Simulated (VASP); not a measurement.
# TiGe (F-43m) in VASP: further runs

One crystal, TiGe, is run at these levels: PBE; tasks: single point, relaxation of cell and atoms.

All numbers are computed with VASP 6.6.1; they aren't measurements. Logs are shortened: lines on timing, memory, paths and dates and some standing lists are left out, and cuts for length are marked.

## (1) Starting point

The structure is cubic, space group F-43m (No. 216). The conventional cell has a = 5.846 Å, b = 5.846 Å, c = 5.846 Å, α = 90.00°, β = 90.00°, γ = 90.00°. Around Ti (site symmetry -43m) lie 4 Ge at 2.53 Å. Ge (site symmetry -43m) is surrounded by 4 Ti at 2.53 Å.

The cell comes from a database or a generator and needn't be the stable form of this composition.

## (2) Single point, PBE

Contents of INCAR:

```
PREC     = Accurate       # precision mode
ENCUT    = 520            # plane-wave cutoff, eV
EDIFF    = 1E-7           # SCF threshold, eV
ISMEAR   = 0              # smearing method
SIGMA    = 0.01           # smearing width, eV
LREAL    = F              # projectors in reciprocal space
LASPH    = T              # aspherical terms in the spheres
NELM     = 100            # most SCF steps
ALGO     = Normal         # electronic algorithm
ISIF     = 2              # what is computed and relaxed
LWAVE    = F              # write WAVECAR
LCHARG   = T              # write CHGCAR
GGA      = PE             # functional
LELF     = T              # ELF
LVHAR    = T            
NBANDS   = 20             # bands
```

Contents of KPOINTS:

```
Automatic mesh
0
Gamma
  10 10 10
```

Contents of POSCAR:

```
TiGe
1.0
    0.0000000000      2.9230412588      2.9230412588
    2.9230412588      0.0000000000      2.9230412588
    2.9230412588      2.9230412588      0.0000000000
Ti Ge
1 1
Direct
    0.0000000000      0.0000000000      0.0000000000
    0.2500000000      0.2500000000      0.2500000000
```

Potentials or basis: VASP PAW PBE potentials, release 64 (Ti_sv, Ge_d).

Launch:

```console
> cat potpaw_PBE.64/Ti_sv/POTCAR potpaw_PBE.64/Ge_d/POTCAR > POTCAR
> mpirun -np 1 vasp_std > vasp.out
```

OUTCAR:

```text
PREC = Accurate
   ENCUT = 520
   EDIFF = 1E-7
   ISMEAR = 0
   LREAL = F
   LASPH = T
   NELM = 100
   ISIF = 2
   GGA = PE

 ion  position               nearest neighbor table
   1  0.000  0.000  0.000-   2 2.53   2 2.53   2 2.53   2 2.53
   2  0.250  0.250  0.250-   1 2.53   1 2.53   1 2.53   1 2.53

  LATTYP: Found a face centered cubic cell.
 ALAT       =     5.8460825176

  Lattice vectors:

 A1 = (   0.0000000000,   2.9230412588,   2.9230412588)
 A2 = (   2.9230412588,   0.0000000000,   2.9230412588)
 A3 = (   2.9230412588,   2.9230412588,   0.0000000000)

Analysis of symmetry for initial positions (statically):
=====================================================================
 Subroutine PRICEL returns:
 Original cell was already a primitive cell.

 Routine SETGRP: Setting up the symmetry group for a
 face centered cubic supercell.

 Subroutine GETGRP returns: Found 24 space group operations
 (whereof 24 operations were pure point group operations)
 out of a pool of 48 trial point group operations.

The static configuration has the point symmetry T_d .

Analysis of symmetry for dynamics (positions and initial velocities):
=====================================================================
 Subroutine PRICEL returns:
 Original cell was already a primitive cell.

 Routine SETGRP: Setting up the symmetry group for a
 face centered cubic supercell.

 Subroutine GETGRP returns: Found 24 space group operations
 (whereof 24 operations were pure point group operations)
 out of a pool of 48 trial point group operations.

The dynamic configuration has the point symmetry T_d .

 Subroutine INISYM returns: Found 24 space group operations
 (whereof 24 operations are pure point group operations),
 and found     1 'primitive' translations

----------------------------------------------------------------------------------------

                                     Primitive cell

  volume of cell :      49.9499

  direct lattice vectors                    reciprocal lattice vectors
     0.000000000  2.923041259  2.923041259    -0.171054719  0.171054719  0.171054719
     2.923041259  0.000000000  2.923041259     0.171054719 -0.171054719  0.171054719
     2.923041259  2.923041259  0.000000000     0.171054719  0.171054719 -0.171054719

  length of vectors
     4.133804592  4.133804592  4.133804592     0.296275464  0.296275464  0.296275464

  position of ions in fractional coordinates (direct lattice)
     0.000000000  0.000000000  0.000000000
     0.250000000  0.250000000  0.250000000

  ion indices of the primitive-cell ions
   primitive index   ion index
                 1           1
                 2           2

----------------------------------------------------------------------------------------

 KPOINTS: Automatic mesh

Automatic generation of k-mesh.
 Grid dimensions read from file:
 generate k-points for:   10   10   10

 Generating k-lattice:

  Cartesian coordinates                     Fractional coordinates (reciprocal lattice)
    -0.017105472  0.017105472  0.017105472     0.100000000  0.000000000  0.000000000
     0.017105472 -0.017105472  0.017105472     0.000000000  0.100000000  0.000000000
     0.017105472  0.017105472 -0.017105472     0.000000000  0.000000000  0.100000000

  Length of vectors
     0.029627546  0.029627546  0.029627546

  Shift w.r.t. Gamma in fractional coordinates (k-lattice)
     0.000000000  0.000000000  0.000000000

 Subroutine IBZKPT returns following result:
 ===========================================

 Found     47 irreducible k-points:

 Following reciprocal coordinates:
            Coordinates               Weight
  0.000000  0.000000  0.000000      1.000000
  0.100000  0.000000  0.000000      8.000000
  0.200000  0.000000  0.000000      8.000000
  0.300000  0.000000  0.000000      8.000000
  0.400000  0.000000  0.000000      8.000000
  0.500000  0.000000  0.000000      4.000000
[... 16 lines left out ...]
  0.300000  0.300000  0.000000      6.000000
  0.400000  0.300000  0.000000     24.000000
 [... further k-points ...]
   k-points           NKPTS =     47   k-points in BZ     NKDIM =     47   number of bands    NBANDS=     20
   number of dos      NEDOS =    301   number of ions     NIONS =      2
   total plane-waves  NPLWV =  32768
   dimension x,y,z NGX =    32 NGY =   32 NGZ =   32
   dimension x,y,z NGXF=    64 NGYF=   64 NGZF=   64
   ions per type =               1   1
   NGX,Y,Z   is equivalent  to a cutoff of  12.87, 12.87, 12.87 a.u.
   NGXF,Y,Z  is equivalent  to a cutoff of  25.74, 25.74, 25.74 a.u.
 SYSTEM =  unknown system
   PREC   = accura    normal or accurate (medium, high low for compatibility)
   ISTART =      0    job   : 0-new  1-cont  2-samecut
   ICHARG =      2    charge: 1-file 2-atom 10-const
   ISPIN  =      1    spin polarized calculation?
   LNONCOLLINEAR =      F non collinear calculations
   LSORBIT =      F    spin-orbit coupling
   LASPH  =      T    aspherical Exc in radial PAW
   ENCUT  =  520.0 eV  38.22 Ry    6.18 a.u.   7.69  7.69  7.69*2*pi/ulx,y,z
   NELM   =    100;   NELMIN=  2; NELMDL= -5     # of ELM steps
   EDIFF  = 0.1E-06   stopping-criterion for ELM
   LREAL  =      F    real-space projection
   EDIFFG = 0.1E-05   stopping-criterion for IOM
   NSW    =      0    number of steps for IOM
   IBRION =     -1    ionic relax: 0-MD 1-quasi-New 2-CG
   NFREE  =      0    steps in history (QN), initial steepest desc. (CG)
   ISIF   =      2    stress and relaxation
   ISYM   =      2    0-nonsym 1-usesym 2-fastsym
   POTIM  = 0.5000    time-step for ionic-motion
   TEBEG  =    0.0;   TEEND  =   0.0 temperature during run
   PSTRESS=    0.0 pullay stress
   NELECT =      26.0000    total number of electrons
   NUPDOWN=      -1.0000    fix difference up-down
   EMIN   =  10.00;   EMAX   =-10.00  energy-range for DOS
   EFERMI =   0.00;   METHOD = LEGACY
   ISMEAR =     0;   SIGMA  =   0.01  broadening in eV -4-tet -1-fermi 0-gaus
   EFERMI_NEDOS =   21; number of points for ismear=-14 and -15
   IALGO  =     38    algorithm
   IMIX   =      4    mixing-type and parameters
     AMIX     =   0.40;   BMIX     =  1.00
     AMIX_MAG =   1.60;   BMIX_MAG =  1.00
  volume/ion in A,a.u.               =      24.97       168.54
  Fermi-wavevector in a.u.,A,eV,Ry     =   1.316905  2.488589 23.595739  1.734238
  Thomas-Fermi vector in A             =   2.446984
   LORBIT       =      0    0 simple, 1 ext, 2 COOP (PROOUT), +10 PAW based schemes
   GGA     = PE    functional components
   LHFCALC =     F    Hartree Fock is set to
   AEXX    =    0.0000 exact exchange contribution
   IVDW    =     0    specifies the selected vdW correction
   LEPSILON=     F    determine dielectric tensor
   LRPA    =     F    only Hartree local field effects (RPA)
 non-spin polarized calculation
 Gauss-broadening in eV      SIGMA  =   0.01
  energy-cutoff  :      520.00
  volume of cell :       49.95
 maximum number of plane-waves:      1363
   NGX = 15   NGY = 15   NGZ = 15

 number of electron      25.9999979 magnetization

 Free energy of the ion-electron system (eV)
  ---------------------------------------------------
  ext. energy  EPLUGINS =         0.00000000
  ---------------------------------------------------
  free energy    TOTEN  =       -11.51170414 eV

  energy without entropy =      -11.51170414  energy(sigma->0) =      -11.51170414

 E-fermi :   3.7143     XC(G=0):  -9.5300

 val. band max:        3.6641598065   @ k =   0.5000   0.5000   0.0000
 cond. band min:       3.9105069929   @ k =   0.5000   0.5000   0.0000
 fundamental gap:      0.2463471865
 Fermi energy:         3.7142939662

 k-point     1 :       0.0000    0.0000    0.0000
  band No.  band energies     occupation
      1     -53.3605      2.00000
      2     -29.6117      2.00000
      3     -29.6117      2.00000
      4     -29.6117      2.00000
      5     -19.2833      2.00000
      6     -19.2833      2.00000
[... 12 lines left out ...]
     19       9.8050      0.00000
     20      11.8963      0.00000

 k-point     2 :       0.1000    0.0000    0.0000
  band No.  band energies     occupation
      1     -53.3604      2.00000
      2     -29.6132      2.00000
      3     -29.6119      2.00000
      4     -29.6119      2.00000
      5     -19.2839      2.00000
      6     -19.2834      2.00000
[... 12 lines left out ...]
     19       9.5709      0.00000
     20      12.0972      0.00000

 k-point     3 :       0.2000    0.0000    0.0000
  band No.  band energies     occupation
      1     -53.3601      2.00000
      2     -29.6171      2.00000
      3     -29.6124      2.00000
      4     -29.6124      2.00000
      5     -19.2858      2.00000
      6     -19.2838      2.00000
[... 12 lines left out ...]
     19       9.7082      0.00000
     20      12.3168      0.00000

 k-point     4 :       0.3000    0.0000    0.0000
  band No.  band energies     occupation
      1     -53.3598      2.00000
      2     -29.6220      2.00000
      3     -29.6131      2.00000
      4     -29.6130      2.00000
      5     -19.2881      2.00000
      6     -19.2841      2.00000
[... 12 lines left out ...]
     19       9.8863      0.00000
     20      12.7002      0.00000

 k-point     5 :       0.4000    0.0000    0.0000
  band No.  band energies     occupation
      1     -53.3596      2.00000
      2     -29.6260      2.00000
      3     -29.6136      2.00000
      4     -29.6136      2.00000
      5     -19.2899      2.00000
      6     -19.2842      2.00000
[... 12 lines left out ...]
     19       9.8536      0.00000
     20      12.6332      0.00000

 k-point     6 :       0.5000    0.0000    0.0000
  band No.  band energies     occupation
      1     -53.3595      2.00000
      2     -29.6275      2.00000
      3     -29.6138      2.00000
      4     -29.6138      2.00000
      5     -19.2906      2.00000
      6     -19.2842      2.00000
[... 12 lines left out ...]
     19       9.8133      0.00000
     20      12.5847      0.00000

 k-point     7 :       0.1000    0.1000    0.0000
  band No.  band energies     occupation
      1     -53.3604      2.00000
      2     -29.6132      2.00000
      3     -29.6121      2.00000
      4     -29.6121      2.00000
      5     -19.2844      2.00000
      6     -19.2834      2.00000
[... 12 lines left out ...]
     19      10.0602      0.00000
     20      11.5233      0.00000
[... 277 lines left out ...]
 k-point    20 :      -0.4000    0.2000    0.0000
  band No.  band energies     occupation
      1     -53.3593      2.00000
      2     -29.6255      2.00000
      3     -29.6177      2.00000
      4     -29.6145      2.00000
      5     -19.2898      2.00000
      6     -19.2864      2.00000
[... 12 lines left out ...]
     19      10.4439      0.00000
     20      12.6311      0.00000

 k-point    21 :      -0.3000    0.2000    0.0000
  band No.  band energies     occupation
      1     -53.3595      2.00000
      2     -29.6238      2.00000
      3     -29.6174      2.00000
      4     -29.6138      2.00000
      5     -19.2889      2.00000
      6     -19.2860      2.00000
[... 12 lines left out ...]
     19      10.7304      0.00000
     20      12.3071      0.00000

 k-point    22 :      -0.2000    0.2000    0.0000
  band No.  band energies     occupation
      1     -53.3597      2.00000
      2     -29.6214      2.00000
      3     -29.6159      2.00000
      4     -29.6130      2.00000
      5     -19.2878      2.00000
      6     -19.2850      2.00000
[... 12 lines left out ...]
     19      11.0392      0.00000
     20      11.7388      0.00000

 k-point    23 :       0.3000    0.3000    0.0000
  band No.  band energies     occupation
      1     -53.3596      2.00000
      2     -29.6222      2.00000
      3     -29.6151      2.00000
      4     -29.6151      2.00000
      5     -19.2900      2.00000
      6     -19.2841      2.00000
[... 12 lines left out ...]
     19       9.6501      0.00000
     20      11.1337      0.00000

 k-point    24 :       0.4000    0.3000    0.0000
  band No.  band energies     occupation
      1     -53.3594      2.00000
      2     -29.6244      2.00000
      3     -29.6162      2.00000
      4     -29.6157      2.00000
      5     -19.2909      2.00000
      6     -19.2848      2.00000
[... 12 lines left out ...]
     19       9.9259      0.00000
     20      11.2401      0.00000

 [... further k-points ...]

------------------------ aborting loop because EDIFF is reached ----------------------------------------

  FORCE on cell =-STRESS in cart. coord.  units (eV):
  Direction    XX          YY          ZZ          XY          YZ          ZX
  --------------------------------------------------------------------------------------
  -------------------------------------------------------------------------------------
  Total        0.0021573      0.0021573      0.0021573     -0.0000000      0.0000000     -0.0000000
  in kB        0.0691969      0.0691969      0.0691969     -0.0000000      0.0000000     -0.0000000
  external PRESSURE =       0.0691969 kB  Pullay stress =       0.0000000 kB

 VOLUME and BASIS-vectors are now :
 -----------------------------------------------------------------------------
  energy-cutoff  :      520.00
  volume of cell :       49.95
      direct lattice vectors                 reciprocal lattice vectors
     0.000000000  2.923041259  2.923041259    -0.171054719  0.171054719  0.171054719
     2.923041259  0.000000000  2.923041259     0.171054719 -0.171054719  0.171054719
     2.923041259  2.923041259  0.000000000     0.171054719  0.171054719 -0.171054719

 POSITION                                       TOTAL-FORCE (eV/Angst)
 -----------------------------------------------------------------------------------
      0.00000      0.00000      0.00000         0.000000      0.000000      0.000000
      1.46152      1.46152      1.46152        -0.000000     -0.000000     -0.000000
 -----------------------------------------------------------------------------------
    total drift:                                0.000000      0.000000      0.000000

  FREE ENERGIE OF THE ION-ELECTRON SYSTEM (eV)
  ---------------------------------------------------
  free  energy   TOTEN  =       -11.5117041400 eV

  energy  without entropy=      -11.5117041400  energy(sigma->0) =      -11.51170414
```

Run time: 34 s. Hardware: 1 thread of Intel Xeon Platinum 8488C (Sapphire Rapids), shared host; peak memory 0.2 GiB.

Results:

```yaml
Free_energy: -11.5117 eV
Pressure: 0.0 GPa
Band_gap_on_the_k_mesh: 0.25 eV, direct
```

Levels at points of the mesh, in eV from the valence-band top:
| k point | band 9 | band 10 | band 11 | band 12 | band 13 | band 14 | band 15 | band 16 | band 17 | band 18 |
| --- | --- | --- | --- | --- | --- | --- | --- | --- | --- | --- |
| (0.00, 0.00, 0.00) | -22.94 | -8.58 | -0.94 | -0.94 | -0.94 | 1.10 | 1.10 | 4.85 | 6.14 | 6.14 |
| (0.50, 0.00, 0.00) | -22.94 | -7.31 | -2.55 | -0.67 | -0.67 | 1.28 | 1.28 | 1.46 | 4.17 | 4.17 |
| (0.50, 0.50, 0.00) | -22.93 | -6.88 | -2.59 | 0.00 | 0.00 | 0.25 | 1.46 | 1.72 | 2.05 | 2.05 |

A k mesh can miss the band edges. PBE gaps usually lie below the measured ones, often by a third to a half.

## (3) Relaxation of cell and atoms, PBE

This run uses another cell than the first one, of 25.04 Å³/atom, 1.003 times its volume.

Contents of INCAR:

```
ALGO = Normal
EDIFF = 1E-7
EDIFFG = -0.005
ENCUT = 600
GGA = PE
IBRION = 2
ISIF = 3
ISMEAR = 0
LASPH = T
LCHARG = F
LREAL = F
LWAVE = F
NELM = 100
NSW = 100
PREC = Accurate
SIGMA = 0.01
```

Contents of KPOINTS:

```
k-points
0
Gamma
  10 10 10
```

Contents of POSCAR:

```
TiGe
1.0
    0.0000000000      2.9256982284      2.9256982284
    2.9256982284      0.0000000000      2.9256982284
    2.9256982284      2.9256982284      0.0000000000
Ti Ge
1 1
Direct
    0.0000000000      0.0000000000      0.0000000000
    0.2500000000      0.2500000000      0.2500000000
```

Potentials or basis: VASP PAW PBE potentials, release 64 (Ti_sv, Ge_d).

Launch:

```console
> cat potpaw_PBE.64/Ti_sv/POTCAR potpaw_PBE.64/Ge_d/POTCAR > POTCAR
> mpirun -np 1 vasp_std > vasp.out
```

Wall time 90 s (1 thread of Intel Xeon Platinum 8488C (Sapphire Rapids), shared host); peak memory 0.24 GiB.

It converged, with:

```
Free energy                            : -11.5117 eV
Relaxed volume                         : 24.97 Å³/atom
Relaxed cell                           : a = 4.134 Å, b = 4.134 Å, c = 4.134 Å, α = 60.00°, β = 60.00°, γ = 60.00°
Space group after relaxing (to 0.05 Å) : F-43m (No. 216)
Energy gained by relaxing              : 0.0 meV/atom
Ionic steps                            : 2
Pressure after relaxing                : 0.0 GPa
Band gap on the k mesh                 : 0.25 eV, direct
```

Final structure:
```xyz
2
Lattice="0.0000 2.9229 2.9229 2.9229 0.0000 2.9229 2.9229 2.9229 0.0000" Properties=species:S:1:pos:R:3 pbc="T T T"
Ti    2.9229    2.9229    0.0000
Ge    1.4615    1.4615    1.4615
```

Levels at points of the mesh, in eV from the valence-band top:
| k point | band 9 | band 10 | band 11 | band 12 | band 13 | band 14 | band 15 | band 16 | band 17 |
| --- | --- | --- | --- | --- | --- | --- | --- | --- | --- |
| (0.00, 0.00, 0.00) | -22.94 | -8.58 | -0.94 | -0.94 | -0.94 | 1.10 | 1.10 | 4.85 | 6.14 |
| (0.50, 0.00, 0.00) | -22.93 | -7.31 | -2.55 | -0.67 | -0.67 | 1.28 | 1.28 | 1.46 | 4.17 |
| (0.50, 0.50, 0.00) | -22.93 | -6.88 | -2.59 | 0.00 | 0.00 | 0.25 | 1.46 | 1.72 | 2.05 |

A k mesh can miss the band edges. As with any semilocal functional, this PBE gap is likely too small.
